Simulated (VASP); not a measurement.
## Y: single point with LDA

Y:

```
Y
1.0
     3.53927    0.00000    0.00000
    -1.76964    3.06510    0.00000
     0.00000    0.00000    5.52483
Y
2
Direct
  0.33333 0.66667 0.25000
  0.66667 0.33333 0.75000
```

- Program: VASP 6.6.1
- Task: single point
- Functional: LDA
- Potentials or basis: VASP PAW LDA potentials, release 64 (Y_sv)
- Cutoff: 520 eV
- k mesh: 10 × 10 × 6
- Occupations: fermi-dirac, width 1 eV
- Spin: no spin polarisation

- Pressure: 5.9 GPa
- Band gap on the k mesh: zero (bands 11 and 12 overlap by 1.74 eV)

Stress tensor (GPa, compression positive):
```
5.04 0.00 0.00
0.00 5.04 0.00
0.00 0.00 7.67
```

Levels at points of the mesh, in eV from the Fermi level:
| k point | band 7 | band 8 | band 9 | band 10 | band 11 | band 12 | band 13 | band 14 |
| --- | --- | --- | --- | --- | --- | --- | --- | --- |
| (0.00, 0.00, 0.00) | -21.62 | -21.57 | -4.67 | -1.84 | 1.45 | 1.99 | 1.99 | 2.38 |
| (0.50, 0.00, 0.00) | -21.79 | -21.69 | -1.54 | -1.21 | -0.79 | 0.26 | 1.66 | 1.77 |
| (0.00, 0.00, 0.50) | -21.68 | -21.68 | -3.09 | -3.09 | 1.20 | 1.20 | 1.89 | 1.89 |
| (0.50, 0.00, 0.50) | -21.78 | -21.78 | -1.64 | -1.64 | 0.24 | 0.24 | 1.85 | 1.85 |

Wall time 57 s on 1 thread of Intel Xeon 8481C (shared host), peak memory 0.2 GiB.

Caveat: the highest band is partly filled, so the run has too few bands; the cell stands under pressure; so wide a smearing shifts energies and pressures.
